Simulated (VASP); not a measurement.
A convergence study with VASP on Be (space group no. 194 when undisturbed): a few settings are varied, all else stays as given below, so the limit is that of these other settings. One atom is moved off its site, so that forces are finite.

```
CELL_PARAMETERS angstrom
      1.13928    -1.97328     0.00000
      1.13928     1.97328     0.00000
      0.00000     0.00000     3.56210
ATOMIC_POSITIONS crystal
  Be 0.33333 0.66667 0.26404
  Be 0.66667 0.33333 0.75000
```

All values below come from PBE GGA, VASP's PBE PAW potentials (set 64) (plane waves; VASP). The last row used: 300 eV cut-off, 16×16×9 Γ-centred mesh, Fermi-Dirac smearing of 0.10 eV, potentials Be.

| setting | E (eV/atom) | pressure (GPa) | largest force (eV/Å) | irreducible k-points |
|---|---|---|---|---|
| EDIFF = 1E-01 | (withheld) | (withheld) | (withheld) | 234 |
| EDIFF = 1E-02 | -3.7623 | -1.02 | 0.396 | 234 |
| EDIFF = 1E-03 | -3.7623 | (withheld) | (withheld) | 234 |
| EDIFF = 1E-04 | -3.7623 | -1.02 | 0.396 | 234 |
| EDIFF = 1E-05 | -3.7623 | -1.02 | 0.396 | 234 |
| EDIFF = 1E-06 | -3.7623 | -1.01 | 0.396 | 234 |
| EDIFF = 1E-07 | -3.7623 | -1.01 | 0.396 | 234 |
| EDIFF = 1E-08 | -3.7623 | -1.01 | 0.396 | 234 |
| EDIFF = 1E-10 | -3.7623 | -1.01 | 0.396 | 234 |
| EDIFF = 1E-12 | -3.7623 | -1.01 | 0.396 | 234 |

Q: Some entries are withheld; supply them.

A: 
- EDIFF = 1E-01, E (eV/atom): -3.7718
- EDIFF = 1E-01, pressure (GPa): -0.22
- EDIFF = 1E-01, largest force (eV/Å): 0.291
- EDIFF = 1E-03, pressure (GPa): -1.03
- EDIFF = 1E-03, largest force (eV/Å): 0.397

Left out are rungs that failed or repeat a setting and relaxations that didn't move; long series are thinned to 24 rows.

The structure is a typed Be crystal (space group no. 194). The cell was not relaxed at this level, it is distorted from the ideal structure.
